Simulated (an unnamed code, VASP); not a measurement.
# Cross-check of CuF between VASP and the unnamed code

Wanted: the spread between two codes on one cell, functional and k mesh. The cell is generated by rule, not measured, and may not be a known phase. The cell is taken from a series of runs on this material, whose earlier steps may have relaxed, scaled, displaced or heated it; both programs get it as it stands.

Calculated with the unnamed code; plane waves, with VASP 6.6.1 beside it; r2SCAN.

The structure was built from a prototype and need not be the compound's stable phase.

### 1. The starting structure

Symmetry: Cmcm, No. 63, orthorhombic system. Conventional cell: a = 3.873 Å, b = 3.873 Å, c = 5.477 Å, α = 90.00°, β = 90.00°, γ = 90.00°. Nearest to Cu lie 6 F at 2.12 to 2.39 Å. F has 6 Cu at 2.12 to 2.39 Å nearest. Farther neighbours and most contacts between anions are not listed.

### 2. VASP: single point, r2SCAN, pair 1

A single point takes one fixed geometry, so differences don't come from the geometry; what else differs is listed under the comparison.

Lines of VASP's logs that name or quote its potential files are left out.

File INCAR:

```
SYSTEM = CuF
PREC = Accurate
ENCUT = 660
EDIFF = 1E-06
NELM = 120
ISMEAR = 1
SIGMA = 0.15
LREAL = .FALSE.
ALGO = Normal
METAGGA = R2SCAN
LASPH = .TRUE.
NBANDS = 24
LORBIT = 11
LWAVE = .FALSE.
LCHARG = .FALSE.
ISIF = 2
GGA_COMPAT = .FALSE.
LMIXTAU = .TRUE.
KPAR = 2
```

File POSCAR:

```
CuF
1.0
    2.7384665451      0.0000000000      0.0000000000
    0.0000000000      2.7384665451      0.0000000000
    0.0000000000      0.0000000000      5.4769330902
Cu F
2 2
Direct
    0.0000000000      0.0000000000      0.0000000000
    0.0000000000      0.0000000000      0.5000000000
    0.5826280571      0.4173719429      0.2500000000
    0.4173719429      0.5826280571      0.7500000000
```

File KPOINTS:

```
Automatic mesh
0
Gamma
14 14 8
0 0 0
```

Potentials, in the order of the species: Cu and F (PBE family, release 64).

The run is started by

```console
> mpirun -np 2 vasp_std
```

Numbers of over 12 decimals in the logs are rounded to 6 here.

Log:

```text
[banner, memory and clock lines left out]
running    2 mpi-ranks, on    1 nodes
 distrk:  each k-point on    1 cores,    2 groups
 distr:  one band on    1 cores,    1 groups

 POSCAR found type information on POSCAR CuF
 POSCAR found :  2 types and       4 ions
|                                                                             |
|               ----> ADVICE to this user running VASP <----                  |
|                                                                             |
|     You enforced a specific xc type in the INCAR file but a different       |
|     [... a line on the potential file left out ...]
|     I HOPE YOU KNOW WHAT YOU ARE DOING!                                     |
|                                                                             |

 LDA part: xc-table for (None), standard interpolation
 POSCAR, INCAR and KPOINTS ok, starting setup
 FFT: planning ... GRIDC
 FFT: planning ... GRID_SOFT
 FFT: planning ... GRID
 WAVECAR not read
 entering main loop
       N       E                     dE             d eps       ncg     rms          rms(c)
DAV:   1     0.357432390338E+03    0.35743E+03   -0.21567E+04 14472   0.293E+03
DAV:   2     0.608831899779E+01   -0.35134E+03   -0.33256E+03 13944   0.498E+02
DAV:   3    -0.400042918619E+02   -0.46093E+02   -0.44580E+02 17744   0.199E+02
DAV:   4    -0.412017086966E+02   -0.11974E+01   -0.11936E+01 16168   0.338E+01
DAV:   5    -0.412167655866E+02   -0.15057E-01   -0.15056E-01 17920   0.338E+00    0.875E+00
DAV:   6    -0.350559295820E+02    0.61608E+01   -0.17562E+01 18160   0.885E+01    0.780E+00
DAV:   7    -0.306651948410E+02    0.43907E+01   -0.34782E+00 18264   0.475E+01    0.282E+00
DAV:   8    -0.314562317318E+02   -0.79104E+00   -0.95605E-01 18472   0.195E+01    0.734E-01
DAV:   9    -0.313581428834E+02    0.98089E-01   -0.32479E-01 15352   0.782E+00    0.106E+00
DAV:  10    -0.316445642709E+02   -0.28642E+00   -0.36678E-01 18408   0.968E+00    0.577E-01
DAV:  11    -0.316440934404E+02    0.47083E-03   -0.73665E-03 17632   0.958E-01    0.525E-01
DAV:  12    -0.316500689524E+02   -0.59755E-02   -0.14111E-02 18624   0.154E+00    0.254E-01
DAV:  13    -0.316502607930E+02   -0.19184E-03   -0.41857E-03 20664   0.109E+00    0.134E-01
DAV:  14    -0.316503765269E+02   -0.11573E-03   -0.25154E-04 17288   0.198E-01    0.968E-02
DAV:  15    -0.316502300266E+02    0.14650E-03   -0.66048E-04 16456   0.352E-01    0.144E-02
DAV:  16    -0.316502794085E+02   -0.49382E-04   -0.45120E-05 13856   0.692E-02    0.174E-02
DAV:  17    -0.316502751834E+02    0.42251E-05   -0.84112E-06 19584   0.505E-02    0.710E-03
DAV:  18    -0.316502736726E+02    0.15108E-05   -0.33972E-06 13528   0.398E-02    0.190E-03
DAV:  19    -0.316502743776E+02   -0.70500E-06   -0.17266E-06  9672   0.178E-02
   1 F= -.31650274E+02 E0= -.31655362E+02  d E =0.152642E-01
```

Hardware: 2 MPI ranks of Intel Xeon 6975P-C (Granite Rapids), shared host.

OUTCAR, selected parts (step 2):

```text
ion  position               nearest neighbor table
   1  0.000  0.000  0.000-   3 2.12   4 2.12   2 2.74   2 2.74
   2  0.000  0.000  0.500-   3 2.12   4 2.12   1 2.74   1 2.74
   3  0.583  0.417  0.250-   1 2.12   2 2.12
   4  0.417  0.583  0.750-   1 2.12   2 2.12

  LATTYP: Found a simple tetragonal cell.
 ALAT       =     2.7384665451
 C/A-ratio  =     2.0000000000

 Subroutine GETGRP returns: Found  8 space group operations
 (whereof  4 operations were pure point group operations)

The static configuration has the point symmetry C_2h.
 The point group associated with its full space group is D_2h.

 Found    285 irreducible k-points:

   k-points           NKPTS =    285   k-points in BZ     NKDIM =    285   number of bands    NBANDS=     24

   dimension x,y,z NGX =    24 NGY =   24 NGZ =   48
   dimension x,y,z NGXF=    48 NGYF=   48 NGZF=   96

   ENCUT  =  660.0 eV  48.51 Ry    6.96 a.u.   5.74  5.74 11.47*2*pi/ulx,y,z

   NELECT =      36.0000    total number of electrons

 k-points in reciprocal lattice and weights: Automatic mesh
   0.00000000  0.00000000  0.00000000       0.001
   0.07142857  0.00000000  0.00000000       0.003
   0.14285714  0.00000000  0.00000000       0.003
   0.21428571  0.00000000  0.00000000       0.003
   0.28571429  0.00000000  0.00000000       0.003
   0.35714286  0.00000000  0.00000000       0.003
   0.42857143  0.00000000  0.00000000       0.003
   0.50000000  0.00000000  0.00000000       0.001
   0.07142857  0.07142857  0.00000000       0.001
[...]
0.50000000  0.42857143  0.50000000       0.003
   0.50000000  0.50000000  0.50000000       0.001

 average (electrostatic) potential at core
       1 -69.9101       2 -69.9101       3 -79.7079       4 -79.7079

 E-fermi :   5.0468

 k-point     1 :       0.0000    0.0000    0.0000
  band No.  band energies     occupation
    ...
     14       4.4639      2.00000
     15       4.5138      2.00001
     16       4.5212      2.00001
     17       4.5485      2.00003
     18       4.6795      2.00290
     19       5.2241     -0.07032
     20       9.6045      0.00000
     21      10.3628      0.00000
     22      20.1697      0.00000
     23      21.1088      0.00000
    ...

 k-point     2 :       0.0714    0.0000    0.0000
  band No.  band energies     occupation
    ...
     14       4.4442      2.00000
     15       4.4858      2.00000
     16       4.5120      2.00001
     17       4.5305      2.00001
     18       4.6845      2.00335
     19       5.2218     -0.06978
     20       9.8261      0.00000
     21      10.3481      0.00000
     22      19.5581      0.00000
     23      21.1027      0.00000
    ...

 k-point     3 :       0.1429    0.0000    0.0000
  band No.  band energies     occupation
    ...
     14       4.3235      2.00000
     15       4.4596      2.00000
     16       4.4968      2.00000
     17       4.5263      2.00001
     18       4.7017      2.00538
     19       5.3000     -0.03815
     20      10.3140      0.00000
     21      10.4183      0.00000
     22      18.1723      0.00000
     23      19.6501      0.00000
    ...

  Total        0.8456439      0.8456439      0.7325096      0.8189039      0.0000000      0.0000000
  in kB       32.9872238     32.9872238     28.5740342     31.9441397      0.0000000      0.0000000
  external PRESSURE =      31.5161606 kB  Pullay stress =       0.0000000 kB

  energy-cutoff  :      660.00
  volume of cell :       41.07
      direct lattice vectors                 reciprocal lattice vectors
     2.738466545  0.000000000  0.000000000     0.365167872  0.000000000  0.000000000
     0.000000000  2.738466545  0.000000000     0.000000000  0.365167872  0.000000000
     0.000000000  0.000000000  5.476933090     0.000000000  0.000000000  0.182583936

 POSITION                                       TOTAL-FORCE (eV/Angst)
 -----------------------------------------------------------------------------------
      0.00000      0.00000      0.00000         0.000000     -0.000000     -0.000000
      0.00000      0.00000      2.73847         0.000000     -0.000000     -0.000000
      1.59551      1.14296      1.36923         0.307396     -0.307396      0.000000
      1.14296      1.59551      4.10770        -0.307396      0.307396     -0.000000
 -----------------------------------------------------------------------------------
    total drift:                                0.000000      0.000000      0.000000

  FREE ENERGIE OF THE ION-ELECTRON SYSTEM (eV)
  ---------------------------------------------------
  free  energy   TOTEN  =       -31.6502743776 eV

  energy  without entropy=      -31.6655385875  energy(sigma->0) =      -31.65536245

 total charge
# of ion       s       p       d       tot
------------------------------------------
    1        0.222   0.170   9.446   9.838
    2        0.222   0.170   9.446   9.838
    3        1.748   4.328   0.000   6.075
    4        1.748   4.328   0.000   6.075
--------------------------------------------------
tot          3.940   8.994  18.891  31.826

[... 3 further parts left out ...]
```

This run has no spin polarisation, so a moment on Cu, if there is one, isn't seen. The gap is under twice the smearing width, so the edge states are partly filled and the run can't tell a small gap from a semimetal. Methfessel-Paxton smearing is not meant for a cell with a gap.

### 3. The unnamed code: single point, r2SCAN, pair 1

The unnamed code runs on its default PAW (the set named soft_2) files.

The same cell, functional, mesh and smearing now go to the unnamed code, which takes its cutoff from its data sets.

File input.yaml:

```yaml
crystal:
  lattice:
    - [2.7384665451, 0.0, 0.0]
    - [0.0, 2.7384665451, 0.0]
    - [0.0, 0.0, 5.4769330902]
  atoms:
    - { symbol: Cu, position: [0.0, 0.0, 0.0] }
    - { symbol: Cu, position: [0.0, 0.0, 0.5] }
    - { symbol: F, position: [0.5826280571, 0.4173719429, 0.25] }
    - { symbol: F, position: [0.4173719429, 0.5826280571, 0.75] }
kpoints:
  mp_grid: { grid: [14, 14, 8] }
hamiltonian:
  xc: r2scan
scf:
  occupations: { method: methfessel_paxton, width: 0.15 }
output:
  forces: true
  stress: true
  eigenvalues: true
```

The run is started by

```console
> dft run input.yaml --threads 4 --pin off --max-ram 7168MiB --backend cpu --events-out ev --progress --plain --runs-dir out
```

Log:

```text
Engine: dft, aarch64-unknown-linux-gnu
Pseudopotentials: kind: paw
Pseudopotential: Cu, paw, valence charge 19, recommended cutoff 500 eV (meta_gga), Cu.paw
Pseudopotential: F, paw, valence charge 7, recommended cutoff 500 eV (meta_gga), F.paw
Functional definition: r2SCAN
  parameter k0 = 0.174
  parameter k1 = 0.065
  parameter a1 = 4.9479
  exchange = r2scan_x(k0 = k0, k1 = k1, a1 = a1)
  correlation = r2scan_c
Crystal: 4 atoms, lattice volume = 41.073 Å³
Basis set: ecut = 500 eV, 983 PW (Γ), exchange–correlation on 80×80×160 points (64 copies of the dense FFT grid, shifted against one another)
Bands: 32, of which v1, the nominal top of the filled ones, is band 26 counted from 1 (25 counted from 0)
Symmetry: 8 space group operations
Space group: Cmcm (ITA 63), of the structure as read, at distance tolerance 3.5e-5 Å
k-points: 285 of 1568
Non-local potential: Cu, projectors of the file, l = 0: 3, l = 1: 2, l = 2: 3, l = 3: 1
Non-local potential: F, projectors of the file, l = 0: 2, l = 1: 2, l = 2: 1
PAW form: soft (Blöchl's): semilocal exchange-correlation on the pseudo side does not see the compensation charge
PAW frozen core: Cu, regenerated for the run's functional (the file was generated under x = pbe(κ = 0.804, μ = 0.219515), c = pbe(β = 0.066725))
PAW frozen core: F, regenerated for the run's functional (the file was generated under x = pbe(κ = 0.804, μ = 0.219515), c = pbe(β = 0.066725))
PAW one-centre angular grid: Cu, 590 points (default); XC on 160 Gauss nodes
PAW one-centre angular grid: F, 302 points (default); XC on 160 Gauss nodes
Initial density: superposition of atomic densities (neutral atoms: chi_scale 0, normalization atom), corrected by the library's trained network
Initial wavefunctions: pseudopotential atomic-orbital guess
Functional: x = r2scan, c = r2scan; τ floored in thin density (d = 2e-4 eV/Å³)
SCF iter   1: F=—  HF=-14879.970334 eV  |F-HF|=—  |Δ(HF+E_count)|=         —  Δρ=4.09e-2  dr2=3.79e-1  dr2_τ=4.15e-2  ethr=1.77e-3  ⟨swp⟩=4.6  Hψ=30925  notcnv=0  defer=4
preconditioner: auto → Kerker (q_TF=auto, 2.838 Å⁻¹)  [metal: Δε(μ)=0.007 eV  Ē_g=13.993 eV  σ=0.150 eV  W_gap=0.04  n_scr=16 (ndim 8)  ℏωp=34.8 eV  f_vac=0.000  D(μ)=1.38/eV (n_scr^D=8)]
SCF iter   2: F=—  HF=-14879.950550 eV  |F-HF|=—  |Δ(HF+E_count)|=   1.98e-2  S|Δr|=    0.00e0  Δρ=1.13e-2  dr2=2.38e-2  dr2_τ=5.79e-3  ethr=7.30e-4  ⟨swp⟩=2.0  Hψ=15568  notcnv=0  defer=392
SCF iter   3: F=—  HF=-14879.930581 eV  |F-HF|=—  |Δ(HF+E_count)|=   2.00e-2  S|Δr|=    0.00e0  Δρ=1.17e-2  dr2=3.55e-2  dr2_τ=6.53e-4  ethr=4.58e-5  ⟨swp⟩=2.0  Hψ=17423  notcnv=0  defer=392
SCF iter   4: F=—  HF=-14879.923764 eV  |F-HF|=—  |Δ(HF+E_count)|=   6.82e-3  S|Δr|=    0.00e0  Δρ=3.90e-3  dr2=4.58e-3  dr2_τ=2.10e-4  ethr=4.58e-5  ⟨swp⟩=1.0  Hψ=11401  notcnv=0  defer=391
SCF iter   5: F=—  HF=-14879.923207 eV  |F-HF|=—  |Δ(HF+E_count)|=   5.58e-4  S|Δr|=    0.00e0  Δρ=1.03e-3  dr2=1.91e-4  dr2_τ=3.41e-5  ethr=8.80e-6  ⟨swp⟩=2.3  Hψ=12474  notcnv=0  defer=391
SCF iter   6: F=—  HF=-14879.923368 eV  |F-HF|=—  |Δ(HF+E_count)|=   1.61e-4  S|Δr|=    0.00e0  Δρ=3.68e-4  dr2=4.29e-5  dr2_τ=1.95e-6  ethr=3.68e-7  ⟨swp⟩=2.0  Hψ=11764  notcnv=0  defer=391
SCF iter   7: F=—  HF=-14879.923358 eV  |F-HF|=—  |Δ(HF+E_count)|=   1.06e-5  S|Δr|=    0.00e0  Δρ=6.83e-5  dr2=8.19e-7  dr2_τ=1.48e-7  ethr=8.26e-8  ⟨swp⟩=2.7  Hψ=14004  notcnv=0  defer=391
SCF iter   8: F=-14879.923358 eV  HF=-14879.923358 eV  |F-HF|=1.71e-8  |Δ(HF+E_count)|=   2.12e-7  S|Δr|=    0.00e0  Δρ=1.07e-5  dr2=2.72e-8  dr2_τ=3.12e-9  ethr=1.92e-10  ⟨swp⟩=8.0  Hψ=40872  notcnv=0
SCF 1 converged in 8 iterations: F = -14879.923358 eV  dr2 = 2.72e-8
  greatest PAW one-centre occupation: 1.001 electrons in one spin orbital (limit 2), on the Cu atom at site 0 (counted from 0), in its partial waves of l = 1
SCF converged after 8 iterations
Stability not checked: this state was not tested for a lower state beside it, because cold or Methfessel-Paxton smearing, or corrected tetrahedra, fill the levels in a way that the test cannot read (fill_not_monotonic; see scf.lower_state_search)
Free energy (F): -14879.923358 eV
Harris-Foulkes:  -14879.923358 eV  (|F-HF|=1.71e-8)
Internal energy: -14879.938428 eV  (E = F + TS)
E sigma→0 (E₀):  -14879.927125 eV
Entropy (-TS):   0.015070 eV (3.768 meV/atom)
Fermi energy:    11.492300 eV
Step filling:    the computed levels leave a gap of 0.1413 eV = 0.9 smearing widths at the electron count; against every level under it full and every level over it empty, smearing changes F+E_penalty+E_count by +5.479 meV and its σ→0 estimate by +1.711 meV
--- Per-component energies (eV) ---
  E_band       = -900.735641
  E_kinetic    = 1017.884556
  E_local      = -9850.065533  (includes V_loc(G=0)·N_el)
  E_nonlocal   = 985.961150
  E_hartree    = 4290.997981
  E_xc         = -319.493298
  E_vxc        = -469.675066  (∫ρ·V_xc dr)
  E_paw        = -3804.290994  (= ΣΔE_a)
  E_vpaw       = -1199.457874  (= ΣTr[D̂ρ^β])
  E_aug_tail   = 0.002309  (compensation charges beyond the density's cutoff)
  E_vtau       = 32.626733  (kinetic-family band-sum trace: ∫τ·v_τ [+ j·A + Jᵃ·Aᵃ] dr)
  E_ewald      = -7200.269599
  E_core_change = -0.664999  (= ΣΔE_core)
  E_smearing   = 0.015070  (= −TS)
  E_closure    = 0.000000  (closes the sum)
  Σ components = -14879.923358   (vs F -14879.923358, Δ=0.00e0)
--- Forces (eV/Å), atoms counted from 1 ---
  atom   1  Cu    -0.00000000     0.00000000    -0.00000000
  atom   2  Cu    -0.00000000     0.00000000     0.00000000
  atom   3  F      0.33527968    -0.33527968     0.00000000
  atom   4  F     -0.33527968     0.33527968     0.00000000
  max |Σ_I F_I| component: 6.31e-30 eV/Å
--- Stress (GPa, compression-positive) ---
        3.385648       3.371865       0.000000
        3.371865       3.385648       0.000000
        0.000000       0.000000       2.761423
  P = ⅓ Tr σ = 3.1776 GPa (31.776 kbar)
--- Band table (eV; the first three rows and the last of 285) ---
  k-point 0: bands = [... 22 lower, 10.9575, 10.9654, 10.9912, 11.1235, 11.6745, 16.0782, 16.8238, 26.6430, ... 2 higher]
  k-point 1: bands = [... 22 lower, 10.9537, 10.9611, 10.9875, 11.0848, 11.6944, 15.2677, 17.7353, 26.2672, ... 2 higher]
  k-point 2: bands = [... 22 lower, 10.9446, 10.9506, 10.9595, 11.0153, 11.7880, 14.2799, 19.0214, 24.7772, ... 2 higher]
  k-point 284: bands = [... 22 lower, 11.3250, 11.3250, 11.3327, 11.3327, 17.2650, 17.2650, 19.7423, 19.7423, ... 2 higher]
```

The job ended after 9.4 s (4 threads of Arm Neoverse V1, shared host).

In the SCF lines HF is the Harris–Foulkes energy and dr2 the Hartree energy of the density residual, in eV; the loop may stop once dr2 is under the threshold and the program's other checks hold. Hψ counts applications of the Hamiltonian.

The run ends at a pressure of 3.18 GPa, with forces up to 0.47 eV/Å.

### 4. Side by side

Known differences besides the potentials themselves: VASP keeps PBE cores, the unnamed code makes them for the functional; the data sets hold 52 valence electrons in the unnamed code (on its default PAW (the set named soft_2) files) and 36 in VASP; the cutoff is 500 eV in the unnamed code and 660 eV in VASP. Total energies have different zeros and are not compared.

The two programs side by side:

```
      quantity  unnamed  VASP  difference
pressure (GPa)    3.18  3.15       +0.03
```

Forces (eV/Å; atoms numbered as in POSCAR):

```
atom       unnamed x, y, z          VASP x, y, z
 Cu1   0.000, 0.000, 0.000   0.000, 0.000, 0.000
 Cu2   0.000, 0.000, 0.000   0.000, 0.000, 0.000
  F3  0.335, -0.335, 0.000  0.307, -0.307, 0.000
  F4  -0.335, 0.335, 0.000  -0.307, 0.307, 0.000
```

The forces differ by 16 meV/Å r.m.s., which is 9.1 % of the r.m.s. force of 0.177 eV/Å (both taken over all components). Our record labels this cell a metal in the unnamed code alone; each run is judged by its own test, so with a small gap or wide smearing the label says little about the levels.

### 5. Further runs

Further runs change the set-up of one program: the unnamed code's method, potentials or start, or VASP's data sets, cutoff or form of LDA. The table gives the unnamed code less VASP for each quantity, since a change that brings one quantity closer may part another.

```
                                                          run  r.m.s. force difference (meV/Å)  pressure (GPa)
                                                     as above                               16           0.026
VASP with the data sets Cu_sv_GW and F and a cutoff of 770 eV                             0.29             1.8
```

### 6. The unnamed code: single point, r2SCAN, pair 2

A single point takes one fixed geometry, so differences don't come from the geometry; what else differs is listed under the comparison.

The cell is taken from a series of runs on this material, whose earlier steps may have relaxed, scaled, displaced or heated it; both programs get it as it stands.

input.yaml, the sections that differ from step 3:

```yaml
crystal:
  lattice:
    - [2.7384665451, 0.0, 0.0]
    - [0.0, 2.7384665451, 0.0]
    - [0.0, 0.0, 5.4769330902]
  atoms:
    - { symbol: Cu, position: [0.0, 0.0, 0.0] }
    - { symbol: Cu, position: [0.0, 0.0, 0.5] }
    - { symbol: F, position: [0.6161957053, 0.3838042947, 0.25] }
    - { symbol: F, position: [0.3838042947, 0.6161957053, 0.75] }
# kpoints, hamiltonian, scf, output: as in step 3
```

Log:

```text
[...]
Crystal: 4 atoms, lattice volume = 41.073 Å³
Basis set: ecut = 500 eV, 983 PW (Γ), exchange–correlation on 80×80×160 points (64 copies of the dense FFT grid, shifted against one another)
Bands: 32, of which v1, the nominal top of the filled ones, is band 26 counted from 1 (25 counted from 0)
Symmetry: 8 space group operations
[...]
k-points: 285 of 1568
[...]
k-point 0: bands = [... 22 lower, 10.8532, 10.9015, 10.9306, 11.1634, 12.0652, 16.0897, 17.0195, 25.7883, ... 1 higher]
  k-point 1: bands = [... 22 lower, 10.8585, 10.8907, 10.9266, 11.1076, 12.0991, 15.4204, 17.7893, 25.8454, ... 1 higher]
  k-point 2: bands = [... 22 lower, 10.8623, 10.8735, 10.9031, 10.9740, 12.2288, 14.5321, 18.9750, 24.5851, ... 1 higher]
  k-point 284: bands = [... 22 lower, 11.2771, 11.2771, 11.4870, 11.4870, 17.3672, 17.3672, 19.7333, 19.7333, ... 1 higher]
[key lines of the parts left out:]
SCF converged after 7 iterations
Free energy (F): -14880.041991 eV
Fermi energy:    11.923344 eV
P = ⅓ Tr σ = 6.9305 GPa (69.305 kbar)
```

Elapsed: 8.8 s, on 4 threads of Arm Neoverse V1, shared host.

The run ends at a pressure of 6.93 GPa, with forces up to 0.38 eV/Å.

(Continued in part 2 of 2.)

[Lines on the potential files, build, host, timing and source positions are cut from VASP's logs without a mark.]

[Logs are printed without paths, hosts, clocks, repeated set-up lines and the standing remarks that a program may print on its own settings, such as how far it seeks lower states.]

[Hosts, paths, dates, database ids (printed as entryN), source tags and the programs' standing remarks are cut or masked in the printed files.]

[VASP runs that did not converge can be left out without a line of their own.]
